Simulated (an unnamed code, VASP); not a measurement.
# P (blue phosphorene bilayer, AA): VASP beside the unnamed code

Aim: how closely do two programs agree when they are given the same cell, functional and k mesh? Of the first pair: The structure shown is the start of the unnamed-code relaxation below; VASP solves that cell, so the two are compared at the walk's first step.

Calculated with the unnamed code; plane waves, with VASP 6.6.1 beside it; PBE with D3(BJ).

## Step 1: Set-up

The cell holds 4 atoms: 4 P. Its edges and angles: a = 3.280 Å, b = 3.280 Å, c = 35.160 Å, α = 90.0°, β = 90.0°, γ = 120.0°. Vacuum lies along c. The height across the vacuum is the one that the program set for its solve, not the one typed.

Coordinates:

```cif
data_structure
_symmetry_space_group_name_H-M 'P 1'
_symmetry_Int_Tables_number 1
_cell_length_a 3.2800
_cell_length_b 3.2800
_cell_length_c 35.1600
_cell_angle_alpha 90.000
_cell_angle_beta 90.000
_cell_angle_gamma 120.000
_cell_volume 327.59
loop_
_atom_site_label
_atom_site_type_symbol
_atom_site_fract_x
_atom_site_fract_y
_atom_site_fract_z
_atom_site_occupancy
P1 P 0.66667 0.33333 0.25597 1
P2 P 0.33333 0.66667 0.29124 1
P3 P 0.66667 0.33333 0.38225 1
P4 P 0.33333 0.66667 0.41752 1
```

## Step 2: unnamed code: relaxation, PBE with D3(BJ)

The unnamed code runs on its default PAW (the set named soft_2) files.

The two programs are compared at the cell with which this relaxation starts, whose forces are those of its first step.

Input file input.yaml:

```yaml
crystal:
  lattice:
    - [3.28, 0.0, 0.0]
    - [-1.64, 2.8405633244, 0.0]
    - [0.0, 0.0, 23.6799999985]
  atoms:
    - { symbol: P, position: [0.6666666667, 0.3333333333, 0.3800675676] }
    - { symbol: P, position: [0.3333333333, 0.6666666667, 0.4324324324] }
    - { symbol: P, position: [0.6666666667, 0.3333333333, 0.5675675676] }
    - { symbol: P, position: [0.3333333333, 0.6666666667, 0.6199324324] }
  periodic: [true, true, false]
kpoints:
  mp_grid: { grid: [12, 12, 1] }
hamiltonian:
  xc: pbe
  dispersion: d3bj
scf:
  occupations: { method: fermi_dirac, width: 0.05 }
relax:
  f_tol: 0.01
  max_steps: 90
  cell: {}
```

On the command line:

```bash
$ dft run input.yaml --threads 4 --pin off --max-ram 8192MiB --backend cpu --events-out ev --progress --plain --runs-dir out
```

Numbers of over 12 decimals in the logs are rounded to 6 here.

Output:

```text
Warning: crystal.periodic: the lattice vector that does not repeat stood 0.000° off the slab's normal, 23.680 Å along it as the deck builds it. The run solves the slab on a vector along the normal, 35.160 Å long, with every atom where it was (on the deck's vector they left 18.00 Å outside them, and the widest stretch free of ions among them is 3.20 Å). A fractional position that the run reports is one of the run's ce [...]
crystal.periodic: the lattice vector that does not repeat stood 0.000° off the slab's normal, 23.680 Å along it as the deck builds it. The run solves the slab on a vector along the normal, 35.160 Å long, with every atom where it was (on the deck's vector they left 18.00 Å outside them, and the widest stretch free of ions among them is 3.20 Å). A fractional position that the run reports is one of the run's cell, which [...]
Engine: dft, x86_64-unknown-linux-gnu
Pseudopotentials: kind: paw
Pseudopotential: P, paw, valence charge 5, recommended cutoff 420 eV (normal), P.paw
Functional definition: PBE
  parameter kappa = 0.804
  parameter beta = 0.066725
  exchange = pbe_x(kappa = kappa, mu = beta*pi^2/3)
  correlation = pbe_c(beta = beta)
Crystal: 4 atoms, lattice volume = 327.587 Å³
Basis set: ecut = 420 eV, 6537 PW (Γ), exchange–correlation on 48×48×480 points (8 copies of the dense FFT grid, shifted against one another)
Bands: 14, of which v1, the nominal top of the filled ones, is band 10 counted from 1 (9 counted from 0)
Symmetry: 12 space group operations
Space group: P-3m1 (ITA 164), of the structure as read, at distance tolerance 6.9e-5 Å
k-points: 19 of 144
Non-local potential: P, projectors of the file, l = 0: 2, l = 1: 2, l = 2: 2
PAW form: soft (Blöchl's): semilocal exchange-correlation on the pseudo side does not see the compensation charge
PAW one-centre angular grid: P, 110 points (default); XC on 64 Gauss nodes
Initial density: superposition of atomic densities (neutral atoms: chi_scale 0, normalization atom), corrected by the library's trained network
Initial wavefunctions: pseudopotential atomic-orbital guess
Functional: x = pbe(κ = 0.804, μ = 0.219515), c = pbe(β = 0.066725)
SCF iter   1: F=—  HF=-3023.674033 eV  |F-HF|=—  |Δ(HF+E_count)|=         —  Δρ=1.41e-3  dr2=4.06e-2  ethr=1.77e-3  ⟨swp⟩=12.5  Hψ=2920  notcnv=0
preconditioner: auto → Resta (q_TF=auto, 1.712 Å⁻¹)  ε∞=2.1  [insulator: Δε(μ)=1.011 eV  Ē_g=8.764 eV  σ=0.050 eV  W_gap=1.00  n_scr=18 (ndim 8)  ℏωp=9.2 eV  f_vac=0.713  D(μ)=0.00/eV (n_scr^D=0)  ε∞_Penn≈2.1  vacuum switching on, ρ_ref=5.6e-3 e/Å³]
SCF iter   2: F=—  HF=-3023.672912 eV  |F-HF|=—  |Δ(HF+E_count)|=   1.12e-3  Δρ=1.40e-3  dr2=3.32e-2  ethr=2.03e-4  ⟨swp⟩=4.2  Hψ=729  notcnv=0
[...]
SCF iter   2: F=—  HF=-3023.676203 eV  |F-HF|=—  |Δ(HF+E_count)|=   2.51e-3  Δρ=2.75e-3  dr2=2.11e-2  ethr=2.84e-4  ⟨swp⟩=2.3  Hψ=433  notcnv=0
SCF iter   3: F=—  HF=-3023.677382 eV  |F-HF|=—  |Δ(HF+E_count)|=   1.18e-3  Δρ=1.52e-3  dr2=2.14e-2  ethr=1.06e-4  ⟨swp⟩=2.6  Hψ=498  notcnv=0
SCF iter   4: F=—  HF=-3023.675261 eV  |F-HF|=—  |Δ(HF+E_count)|=   2.12e-3  Δρ=1.80e-4  dr2=1.05e-4  ethr=1.06e-4  ⟨swp⟩=2.2  Hψ=381  notcnv=0
SCF iter   5: F=—  HF=-3023.675397 eV  |F-HF|=—  |Δ(HF+E_count)|=   1.36e-4  Δρ=3.67e-5  dr2=6.60e-6  ethr=5.23e-7  ⟨swp⟩=3.5  Hψ=628  notcnv=0
SCF iter   6: F=—  HF=-3023.675393 eV  |F-HF|=—  |Δ(HF+E_count)|=   4.13e-6  Δρ=9.83e-6  dr2=3.29e-7  ethr=3.30e-8  ⟨swp⟩=3.2  Hψ=558  notcnv=0
SCF iter   7: F=—  HF=-3023.675376 eV  |F-HF|=—  |Δ(HF+E_count)|=   1.68e-5  Δρ=2.95e-6  dr2=3.27e-8  ethr=1.65e-9  ⟨swp⟩=3.1  Hψ=579  notcnv=0
SCF iter   8: F=—  HF=-3023.675376 eV  |F-HF|=—  |Δ(HF+E_count)|=   1.92e-9  Δρ=5.28e-7  dr2=1.06e-9  ethr=1.64e-10  ⟨swp⟩=2.9  Hψ=544  notcnv=0
SCF iter   9: F=—  HF=-3023.675376 eV  |F-HF|=—  |Δ(HF+E_count)|=  3.19e-10  Δρ=1.24e-7  dr2=6.68e-11  ethr=5.29e-12  ⟨swp⟩=2.8  Hψ=579  notcnv=0
SCF iter  10: F=-3023.675376 eV  HF=-3023.675376 eV  |F-HF|=1.46e-11  |Δ(HF+E_count)|=  1.90e-10  Δρ=1.20e-8  dr2=7.68e-13  ethr=1.00e-12  ⟨swp⟩=9.3  Hψ=1794  notcnv=0
SCF 3 converged in 10 iterations: F = -3023.675376 eV  dr2 = 7.68e-13
relax step   3: F+E_penalty+E_count = -3023.67537597 eV  Δ(F+E_penalty+E_count) = -6.715e-3 eV  max|allowed force component| = 6.295e-2 eV/Å  Δτ_max = 0.0061 Å  P = +0.226 N/m  Ω = 321.107 Å³  energy of the carried Pulay correction = +2.040e-4 eV  fix = [c, alpha, beta]  reactions: c +0.000 N/m  (10 SCF iters, accepted)
[...]
relax step   4: F+E_penalty+E_count = -3023.67642447 eV  Δ(F+E_penalty+E_count) = -1.048e-3 eV  max|allowed force component| = 4.327e-2 eV/Å  Δτ_max = 0.0493 Å  P = +0.071 N/m  Ω = 322.318 Å³  energy of the carried Pulay correction = +1.656e-4 eV  fix = [c, alpha, beta]  reactions: c +0.000 N/m  (6 SCF iters, dr2 threshold 2.48e-7 eV, accepted)
[...]
relax step   5: F+E_penalty+E_count = -3023.67657411 eV  Δ(F+E_penalty+E_count) = -1.496e-4 eV  max|allowed force component| = 3.531e-3 eV/Å  Δτ_max = 0.0117 Å  P = -0.000 N/m  Ω = 322.351 Å³  energy of the carried Pulay correction = +1.646e-4 eV  fix = [c, alpha, beta]  reactions: c -0.000 N/m  (5 SCF iters, dr2 threshold 1.17e-7 eV, accepted)
[...]
relax step   6: F+E_penalty+E_count = -3023.67643753 eV  Δ(F+E_penalty+E_count) = +1.366e-4 eV  max|allowed force component| = 3.537e-3 eV/Å  Δτ_max = 0.0000 Å  P = -0.005 N/m  Ω = 322.351 Å³  fix = [c, alpha, beta]  reactions: c -0.000 N/m  stress off target by 5.02e-3 N/m on what of the cell is left free  SCF on the basis re-selected at this cell (its energy is not comparable with the rows above)  (6 SCF iters)
basis re-selected at this cell: Δ(F+E_penalty+E_count) = +1.366e-4 eV, ΔP = -0.005 N/m vs the last step (what re-selecting the basis moved, of the pressure what is left beyond the Pulay correction that the steps carried, after the strain that the cell walked since its last selection, with what the two solves' SCF thresholds leave and, on support functions, any second-order correction that the steps lacked; it is no m [...]
SCF converged after 6 iterations
Free energy (F): -3023.676438 eV
Harris-Foulkes:  -3023.676438 eV  (|F-HF|=3.23e-11)
Internal energy: -3023.676426 eV  (E = F + TS)
E sigma→0 (E₀):  -3023.676432 eV
Entropy (-TS):   -0.000011 eV (-0.003 meV/atom)
Fermi energy:    -4.987982 eV
--- Per-component energies (eV) ---
  E_band       = -228.731486
  E_kinetic    = 279.010637
  E_local      = -24368.342841  (includes V_loc(G=0)·N_el)
  E_nonlocal   = 136.104598
  E_hartree    = 11997.846031
  E_xc         = -244.466202
  E_vxc        = -241.021031  (∫ρ·V_xc dr)
  E_paw        = -2277.382318  (= ΣΔE_a)
  E_vpaw       = -30.174898  (= ΣTr[D̂ρ^β])
  E_aug_tail   = 0.000013  (compensation charges beyond the density's cutoff)
  E_ewald      = 11454.648812
  E_disp       = -1.095157  (pairwise vdW)
  E_smearing   = -0.000011  (= −TS)
  E_closure    = 0.000000  (closes the sum)
  Σ components = -3023.676438   (vs F -3023.676438, Δ=0.00e0)
--- Forces (eV/Å), atoms counted from 1 ---
  atom   1  P     -0.00000000     0.00000000    -0.00248729
  atom   2  P      0.00000000    -0.00000000     0.00353729
  atom   3  P     -0.00000000     0.00000000    -0.00353729
  atom   4  P      0.00000000    -0.00000000     0.00248729
  max |Σ_I F_I| component: 8.67e-19 eV/Å
--- 2D stress c σ (N/m, compression-positive) ---
       -0.005017      -0.000000      -0.000000
       -0.000000      -0.005017      -0.000000
       -0.000000      -0.000000      -0.000000
  P = ½ c Tr σ = -0.0050 N/m
--- Relaxed structure (5 steps of the walk, 4 accepted, 1 SCFs on fresh bases) ---
  F+E_penalty+E_count = -3023.67643753 eV   max|allowed force component| = 3.537e-3 eV/Å   (the final SCF, on the basis selected at the relaxed cell)
  cell:  # Å, volume = 322.3508 Å³
    - [3.253679, 0.0, 0]
    - [-1.626839, 2.817768, 0]
    - [0, 0, 35.160000]
  atoms:
    - { symbol: P, position: [0.666667, 0.333333, 0.256923] }
    - { symbol: P, position: [0.333333, 0.666667, 0.292335] }
    - { symbol: P, position: [0.666667, 0.333333, 0.381158] }
    - { symbol: P, position: [0.333333, 0.666667, 0.416570] }
```

Elapsed: 12 s, on 4 threads of Intel Xeon Platinum 8488C (Sapphire Rapids), shared host; peak memory 0.63 GiB.

The column dr2 measures how far the density is from self-consistency, as an energy; F and HF (Harris–Foulkes) agree once it is small.

## Step 3: VASP: single point, PBE with D3(BJ), start cell, pair 1

The same cell, functional, mesh and smearing now go to VASP, with its own data sets.

Lines of VASP's logs that name or quote its potential files are left out.

Input file INCAR:

```
SYSTEM = P
PREC = Accurate
ENCUT = 400
EDIFF = 1E-06
NELM = 120
ISMEAR = -1
SIGMA = 0.05
LREAL = .FALSE.
ALGO = Normal
GGA = PE
IVDW = 12
NBANDS = 16
LORBIT = 11
LWAVE = .FALSE.
LCHARG = .FALSE.
ISIF = 2
LDIPOL = .TRUE.
IDIPOL = 3
DIPOL = 0.5 0.5 0.337
LVHAR = .TRUE.
LASPH = .TRUE.
GGA_COMPAT = .FALSE.
EFERMI = MIDGAP
NELMDL = -8
```

Input file POSCAR:

```
P
1.0
    3.2800000000      0.0000000000      0.0000000000
   -1.6400000000      2.8405630000      0.0000000000
    0.0000000000      0.0000000000     35.1600000000
P
4
Direct
    0.6666666080      0.3333332160      0.2559726962
    0.3333333920      0.6666667840      0.2912400455
    0.6666666080      0.3333332160      0.3822525597
    0.3333333920      0.6666667840      0.4175199090
```

Input file KPOINTS:

```
Automatic mesh
0
Gamma
12 12 1
0 0 0
```

PAW data sets: P (PBE family, release 64).

On the command line:

```bash
$ mpirun -np 1 vasp_std
```

Output:

```text
[banner, memory and clock lines left out]
running    1 mpi-ranks, on    1 nodes
 distrk:  each k-point on    1 cores,    1 groups
 distr:  one band on    1 cores,    1 groups

 POSCAR found type information on POSCAR P
 POSCAR found :  1 types and       4 ions
 LDA part: xc-table for (Slater+PW92), standard interpolation
 POSCAR, INCAR and KPOINTS ok, starting setup
 FFT: planning ... GRIDC
 FFT: planning ... GRID_SOFT
 FFT: planning ... GRID
 WAVECAR not read
 entering main loop
       N       E                     dE             d eps       ncg     rms          rms(c)
DAV:   1     0.123891652104E+03    0.12389E+03   -0.55553E+03   608   0.707E+02
DAV:   2    -0.854323359818E+01   -0.13243E+03   -0.12329E+03   960   0.147E+02
DAV:   3    -0.213415744235E+02   -0.12798E+02   -0.12752E+02   848   0.565E+01
DAV:   4    -0.215941369474E+02   -0.25256E+00   -0.25183E+00   920   0.990E+00
DAV:   5    -0.216022223039E+02   -0.80854E-02   -0.80828E-02   888   0.162E+00
DAV:   6    -0.216024922540E+02   -0.26995E-03   -0.26994E-03   936   0.281E-01
DAV:   7    -0.216024992774E+02   -0.70234E-05   -0.70234E-05   904   0.393E-02
DAV:   8    -0.216024996192E+02   -0.34188E-06   -0.34179E-06   784   0.709E-03    0.983E+00
DAV:   9    -0.214739175822E+02    0.12858E+00   -0.73994E-02   784   0.144E+00    0.582E+00
DAV:  10    -0.214194718320E+02    0.54446E-01   -0.14317E-01   808   0.204E+00    0.282E-01
DAV:  11    -0.214201283550E+02   -0.65652E-03   -0.12655E-02   776   0.674E-01    0.145E-01
DAV:  12    -0.214202033727E+02   -0.75018E-04   -0.47982E-04  1000   0.128E-01    0.105E-01
DAV:  13    -0.214202493454E+02   -0.45973E-04   -0.22416E-04   752   0.801E-02    0.701E-02
DAV:  14    -0.214202650834E+02   -0.15738E-04   -0.39216E-05   848   0.399E-02    0.152E-02
DAV:  15    -0.214202825613E+02   -0.17478E-04   -0.20106E-06   696   0.772E-03    0.777E-03
DAV:  16    -0.214203281847E+02   -0.45623E-04   -0.15392E-05   688   0.166E-02    0.872E-03
DAV:  17    -0.214203411297E+02   -0.12945E-04   -0.78742E-07   712   0.418E-03    0.296E-03
DAV:  18    -0.214203701776E+02   -0.29048E-04   -0.42903E-06   632   0.617E-03    0.634E-03
DAV:  19    -0.214203746278E+02   -0.44502E-05   -0.30500E-07   672   0.217E-03    0.181E-03
DAV:  20    -0.214203786904E+02   -0.40626E-05   -0.61660E-08   520   0.987E-04    0.908E-04
DAV:  21    -0.214203854326E+02   -0.67422E-05   -0.13988E-07   600   0.115E-03    0.632E-04
DAV:  22    -0.214203883141E+02   -0.28816E-05   -0.44377E-08   544   0.763E-04    0.492E-04
DAV:  23    -0.214203890697E+02   -0.75561E-06   -0.16655E-08   504   0.375E-04
   1 F= -.22486760E+02 E0= -.22486757E+02  d E =-.556009E-05
```

(Continued in part 2 of 2.)

[Lines on the potential files, build, host, timing and source positions are cut from VASP's logs without a mark.]

[Logs are printed without paths, hosts, clocks, repeated set-up lines and the standing remarks that a program may print on its own settings, such as how far it seeks lower states.]

[Hosts, paths, dates, database ids (printed as entryN), source tags and the programs' standing remarks are cut or masked in the printed files.]

[VASP runs that did not converge can be left out without a line of their own.]
